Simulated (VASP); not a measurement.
VASP runs on Hf2Ni (space group I4/mcm) share one base input (PBEsol GGA, plane waves, VASP's PBE PAW potentials (set 64)) and change the settings named in each case.

POSCAR:
```
Hf2Ni
3.177870
 -1.0000000000   1.0000000000   0.8238348328
  1.0000000000  -1.0000000000   0.8238348328
  1.0000000000   1.0000000000  -0.8238348328
Hf Ni
4 2
direct
  0.8343900000   0.6656100000   0.5000000000
  0.1656100000   0.3343900000   0.5000000000
  0.6656100000   0.1656100000   0.8312200000
  0.3343900000   0.8343900000   0.1687800000
  0.7500000000   0.7500000000   0.0000000000
  0.2500000000   0.2500000000   0.0000000000
```

File KPOINTS:
```
Automatic mesh
0
Gamma
6 6 6
0 0 0
```

### INCAR
```
# general
SYSTEM  = Hf2Ni
PREC    = Accurate
ENCUT   = 300
LREAL   = .FALSE.
LASPH   = .TRUE.

# electronic loop
EDIFF   = 1E-6
NELM    = 100
ALGO    = Normal
LMAXMIX = 6

# smearing
ISMEAR  = -1
SIGMA   = 0.1

# functional
GGA     = PS

# ions
ISIF    = 2

# output
LWAVE   = .FALSE.
LCHARG  = .FALSE.
```

POTCAR, in this order: Hf_pv Ni (PBE.64 set). Program: vasp_std.

| change | E(σ→0) (eV/atom) | pressure (GPa) | largest force (eV/Å) | −TS (eV) |
|---|---|---|---|---|
| base run | -9.4003 | -3.32 | 0.085 | -0.1999 |
| GGA removed, POTCAR Hf_pv Ni (LDA.64 set) | -9.6771 | -7.81 | 0.045 | -0.2006 |
| GGA_COMPAT = .FALSE., LNONCOLLINEAR = .TRUE., LSORBIT = .TRUE., MAGMOM = 0.0 0.0 0.0 0.0 0.0 0.0 0.0 0.0 0.0 0.0 0.0 0.0 0.0 0.0 0.0 0.0 0.0 0.0, program vasp_ncl | -9.8629 | -3.49 | 0.097 | -0.2007 |
| KPOINTS 1×1×1 Γ-centred mesh | -8.4199 | -2.31 | 0.125 | -0.5877 |
 Energies of different potentials or functionals have different zeros.  Unless said otherwise, spin-orbit coupling is left out, though it shifts the bands of the heavy elements here. At 300 eV the pressure can carry a Pulay error.

Left out are runs that ran out of time, are held back, or changed the cell or the kind of run, fixed moments of cells without a moment, rows past the twelfth, gaps on odd meshes, pressures of charged cells and columns that move by less than the noise.

The structure comes from a computed database's Hf2Ni entry (I4/mcm); how it stands against other phases isn't given here. The cell was not relaxed at this level, forces remain on its atoms.
